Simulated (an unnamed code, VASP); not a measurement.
# K (ladder K chain) in two plane-wave programs, part 2 of 2

Wanted: the spread between two codes on one cell, functional and k mesh. The structure shown is the start of the unnamed-code relaxation below; VASP solves that cell, so the two are compared at the walk's first step.

VASP 6.6.1 and the unnamed code.

So far. Step 4 (Comparison): The forces differ by 0.5 meV/Å r.m.s., which is 0.3 % of the r.m.s. force of 0.205 eV/Å (both taken over all components).

## 6. VASP: single point, LDA, start cell

Level of this step: LDA, zero-moment start; plane waves and PAW (K_sv) (VASP).

The same cell, functional (in two slightly different forms), mesh and smearing now go to VASP, with its own data sets.

INCAR reads:

```
SYSTEM = K
PREC = Accurate
ENCUT = 400
EDIFF = 1E-06
NELM = 200
ISMEAR = -1
SIGMA = 0.05
LREAL = .FALSE.
ALGO = Normal
GGA = PW92
NBANDS = 16
ISPIN = 2
MAGMOM = -0 -0
LORBIT = 11
LWAVE = .FALSE.
LCHARG = .FALSE.
ISIF = 2
LASPH = .TRUE.
GGA_COMPAT = .FALSE.
KPAR = 2
```

POSCAR reads:

```
K
1.0
   13.5000000000      0.0000000000      0.0000000000
    0.0000000000     12.0000000000      0.0000000000
    0.0000000000      0.0000000000      3.9727100000
K
2
Direct
    0.3742903704      0.5000000000      1.0000000000
    0.6257096296      0.5000000000      0.5000000000
```

KPOINTS reads:

```
Automatic mesh
0
Gamma
1 1 21
0 0 0
```

Potentials, in the order of the species: K_sv (LDA family, release 64).

Command:

```
mpirun -np 2 vasp_std
```

Numbers of over 12 decimals in the logs are rounded to 6 here.

The log of the run:

```text
[banner, memory and clock lines left out]
running    2 mpi-ranks, on    1 nodes
[...]
|                                                                             |
|               ----> ADVICE to this user running VASP <----                  |
|                                                                             |
|     You enforced a specific xc type in the INCAR file but a different       |
|     [... a line on the potential file left out ...]
|     I HOPE YOU KNOW WHAT YOU ARE DOING!                                     |
|                                                                             |

 LDA part: xc-table for (Slater(with rela. corr.)+PW92), standard interpolation
 POSCAR, INCAR and KPOINTS ok, starting setup
[...]
entering main loop
       N       E                     dE             d eps       ncg     rms          rms(c)
DAV:   1     0.747663328364E+02    0.74766E+02   -0.62364E+03  1008   0.579E+02
DAV:   2     0.697120404138E+01   -0.67795E+02   -0.67028E+02   904   0.174E+02
DAV:   3    -0.779542232848E+00   -0.77507E+01   -0.77293E+01  1224   0.403E+01
DAV:   4    -0.149635516083E+01   -0.71681E+00   -0.71028E+00  1112   0.966E+00
[...]
DAV:  18    -0.138643055941E+01   -0.20230E-04   -0.30360E-06   768   0.271E-03    0.138E-03
DAV:  19    -0.138644072526E+01   -0.10166E-04   -0.40232E-06   680   0.271E-03    0.151E-03
DAV:  20    -0.138644087805E+01   -0.15279E-06   -0.60352E-07   736   0.149E-03
   1 F= -.13864409E+01 E0= -.13782469E+01  d E =-.163879E-01  mag=    -0.0000
```

Parts of OUTCAR (step 6):

```text
  Total        0.9119976     -0.0600118      0.9524546      0.0000000      0.0000000      0.0000000
  in kB        2.2704001     -0.1493983      2.3711169      0.0000000      0.0000000      0.0000000
  external PRESSURE =       1.4973729 kB  Pullay stress =       0.0000000 kB

 POSITION                                       TOTAL-FORCE (eV/Angst)
 -----------------------------------------------------------------------------------
      5.05292      6.00000      0.00000        -0.249427      0.000000      0.000000
      8.44708      6.00000      1.98636         0.249427      0.000000      0.000000
 -----------------------------------------------------------------------------------
    total drift:                                0.000000      0.000000     -0.000000

  FREE ENERGIE OF THE ION-ELECTRON SYSTEM (eV)
  ---------------------------------------------------
  free  energy   TOTEN  =        -1.3864408781 eV

  energy  without entropy=       -1.3700529473  energy(sigma->0) =       -1.37824691

 magnetization (x)
# of ion       s       p       d       tot
------------------------------------------
    1        0.000  -0.000   0.000   0.000
    2        0.000  -0.000   0.000   0.000
--------------------------------------------------
tot          0.000  -0.000   0.000   0.000

[... 1 part as in an earlier step ...]

[... 2 further parts left out ...]
[key lines of the parts left out:]
E-fermi :  -1.8202
```

## 7. Comparison

What differs besides the data sets and the points named for the pairs above, as far as they apply: VASP's log shows a relativistic correction to its local exchange, the unnamed code's none. Total energies have different zeros and are not compared.

Forces (eV/Å; atoms numbered as in POSCAR):

```csv
atom,"unnamed code x, y, z","VASP x, y, z"
K1,"-0.248, 0.000, 0.000","-0.249, 0.000, 0.000"
K2,"0.248, 0.000, 0.000","0.249, 0.000, 0.000"
```

The forces differ by 0.8 meV/Å r.m.s., which is 0.6 % of the r.m.s. force of 0.144 eV/Å (both taken over all components). Moments aren't recorded for both runs of this pair, so they may hold unlike magnetic states.

## 8. The unnamed code: relaxation, RPBE

The two programs are compared at the cell with which this relaxation starts, whose forces are those of its first step.

The structure compared here is the start of the unnamed-code relaxation; VASP solves that cell, so the two are compared at the walk's first step.

input.yaml reads:

```yaml
crystal:
  lattice:
    - [13.5, 0.0, 0.0]
    - [0.0, 12.0, 0.0]
    - [0.0, 0.0, 3.97271]
  atoms:
    - { symbol: K, position: [0.37429037, 0.5, 0.0], spin: 0.5 }
    - { symbol: K, position: [0.62570963, 0.5, 0.5], spin: 0.5 }
magnetization:
  spin_polarized: true
kpoints:
  mp_grid: { grid: [1, 1, 21] }
scf:
  occupations: { method: fermi_dirac, width: 0.05 }
hamiltonian:
  xc: rpbe
relax:
  cell: { fix: [a, b, alpha, beta, gamma] }
  max_steps: 60
```

Command:

```
dft run input.yaml --threads 8 --pin off --max-ram 16384MiB --backend cpu --events-out ev --progress --plain --runs-dir out
```

The log of the run:

```text
[...]
Crystal: 2 atoms, lattice volume = 643.579 Å³
Basis set: ecut = 420 eV, 12561 PW (Γ), exchange–correlation on 192×162×54 points (8 copies of the dense FFT grid, shifted against one another)
Bands: 14, of which v1, the nominal top of the filled ones, is band 9 counted from 1 (8 counted from 0)
Symmetry: 8 space group operations
[...]
0.000000      -0.015939       0.000000
        0.000000       0.000000       0.007244
  P = ⅓ Tr σ = 0.0022 GPa (0.022 kbar)
--- Relaxed structure (7 steps of the walk, 7 accepted, 1 SCFs on fresh bases) ---
[...]
cell:  # Å, volume = 746.2786 Å³
    - [13.5, 0.0, 0.0]
    - [0.0, 12.0, 0.0]
    - [0.0, 0.0, 4.606658]
  atoms:
    - { symbol: K, position: [0.351160, 0.5, 0.0] }
    - { symbol: K, position: [0.648840, 0.5, 0.5] }
[key lines of the parts left out:]
SCF converged after 8 iterations
Magnetization: -0.0005 μB (8.9998 up, 9.0002 down)
Free energy (F): -3083.512464 eV
Fermi energy:    -1.303706 eV
```

The job ended after 21 s (8 threads of Arm Neoverse V2, shared host; peak memory 1.1 GiB).

## 9. VASP: single point, RPBE, start cell

The same cell, functional, mesh and smearing now go to VASP, with its own data sets.

Changes to INCAR since step 6:

```diff
@@ -9,3 +9,3 @@
 ALGO = Normal
-GGA = PW92
+GGA = RP
 NBANDS = 16
```

POSCAR is that of step 6.

KPOINTS is that of step 6.

The projector-augmented-wave data sets are K_sv (PBE family, release 64).

Command:

```
mpirun -np 2 vasp_std
```

The log of the run:

```text
[banner, memory and clock lines left out]
running    2 mpi-ranks, on    1 nodes
[...]
[... a notice as in an earlier step ...]

 LDA part: xc-table for (Slater+PW92), standard interpolation
 POSCAR, INCAR and KPOINTS ok, starting setup
[...]
entering main loop
       N       E                     dE             d eps       ncg     rms          rms(c)
DAV:   1     0.736371674124E+02    0.73637E+02   -0.62646E+03  1016   0.579E+02
DAV:   2     0.738616214173E+01   -0.66251E+02   -0.65523E+02   896   0.160E+02
DAV:   3    -0.310167391989E+00   -0.76963E+01   -0.76660E+01  1216   0.374E+01
DAV:   4    -0.102385655903E+01   -0.71369E+00   -0.70845E+00  1112   0.923E+00
[...]
DAV:  22    -0.967528537669E+00   -0.43901E-06   -0.36338E-05   528   0.195E-02    0.203E-04
DAV:  23    -0.967524955041E+00    0.35826E-05   -0.15660E-05   528   0.122E-02    0.968E-05
DAV:  24    -0.967524853269E+00    0.10177E-06   -0.20503E-06   560   0.448E-03
   1 F= -.96752485E+00 E0= -.95907547E+00  d E =-.168988E-01  mag=     0.0000
```

Parts of OUTCAR (step 9):

```text
  Total        1.5185004     -0.0741858      2.0712818      0.0000000      0.0000000      0.0000000
  in kB        3.7802768     -0.1846842      5.1564153      0.0000000      0.0000000      0.0000000
  external PRESSURE =       2.9173360 kB  Pullay stress =       0.0000000 kB

 POSITION                                       TOTAL-FORCE (eV/Angst)
 -----------------------------------------------------------------------------------
      5.05292      6.00000      0.00000        -0.422316      0.000000      0.000000
      8.44708      6.00000      1.98636         0.422316      0.000000      0.000000
 -----------------------------------------------------------------------------------
    total drift:                                0.000000      0.000000     -0.000000

  FREE ENERGIE OF THE ION-ELECTRON SYSTEM (eV)
  ---------------------------------------------------
  free  energy   TOTEN  =        -0.9675248533 eV

  energy  without entropy=       -0.9506260786  energy(sigma->0) =       -0.95907547

 magnetization (x)
# of ion       s       p       d       tot
------------------------------------------
    1        0.000   0.000   0.000   0.000
    2        0.000   0.000   0.000   0.000
--------------------------------------------------
tot          0.000   0.000   0.000   0.000

[... 2 parts as in an earlier step ...]

[... 1 further part left out ...]
[key lines of the parts left out:]
E-fermi :  -1.5894
```

## 10. Comparison

What differs besides the data sets and the points named for the pairs above, as far as they apply: the unnamed code makes its cores anew for this functional, VASP keeps those of its PBE data sets. Total energies have different zeros and are not compared.

Forces (eV/Å; atoms numbered as in POSCAR):

```csv
atom,"unnamed code x, y, z","VASP x, y, z"
K1,"-0.422, 0.000, 0.000","-0.422, 0.000, 0.000"
K2,"0.422, 0.000, 0.000","0.422, 0.000, 0.000"
```

The forces differ by 0.4 meV/Å r.m.s., which is 0.2 % of the r.m.s. force of 0.244 eV/Å (both taken over all components). Moments aren't recorded for both runs of this pair, so they may hold unlike magnetic states.

## 11. Outcome

```
r.m.s. force difference (single point, PBE, start cell)  : 0.26 % of the r.m.s. force
r.m.s. force difference (single point, LDA, start cell)  : 0.81 meV/Å
r.m.s. force difference (single point, RPBE, start cell) : 0.16 % of the r.m.s. force
```

What this shows: The r.m.s. force difference is 0.26 % of the r.m.s. force (single point, PBE, start cell), within the 3 % picked in this series as the mark of a large difference. 5 further pairs of this series are not shown here. Such differences can come from data sets, numerical settings and the points named under the comparisons, not from the functional's error against experiment.

[Lines on the potential files, build, host, timing and source positions are cut from VASP's logs without a mark.]

[Logs are printed without paths, hosts, clocks, repeated set-up lines and the standing remarks that a program may print on its own settings, such as how far it seeks lower states.]

[Hosts, paths, dates, database ids (printed as entryN), source tags and the programs' standing remarks are cut or masked in the printed files.]

[VASP runs that did not converge can be left out without a line of their own.]
